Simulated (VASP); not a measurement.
Consider the following.

```
CELL_PARAMETERS angstrom
      0.00000     3.36499     3.36499
      3.36499     0.00000     3.36499
      3.36499     3.36499     0.00000
ATOMIC_POSITIONS crystal
  Mg 0.25000 0.25000 0.25000
  Mg 0.75000 0.75000 0.75000
  Sn 0.00000 0.00000 0.00000
```

All values below come from SCAN meta-GGA, VASP's PBE PAW potentials (set 64) (plane waves; VASP). Settings: 520 eV cut-off, 7×7×7 Γ-centred mesh, tetrahedra with Blöchl corrections, potentials Mg Sn_d.

Unless said otherwise, spin-orbit coupling is left out, though it shifts the bands of the heavy elements here.

Predict the energy per atom (σ→0), band gap (over mesh and band path) with the smallest direct gap where there is one.

```yaml
band gap (over mesh and band path): 0.06 eV
smallest direct gap (over mesh and band path): 1.64 eV
energy per atom (σ→0): -15.515 eV/atom
```

Total energies compare only between runs with the same potentials, cut-off and functional.

The compound is Mg2Sn in the antifluorite structure. It was relaxed first.
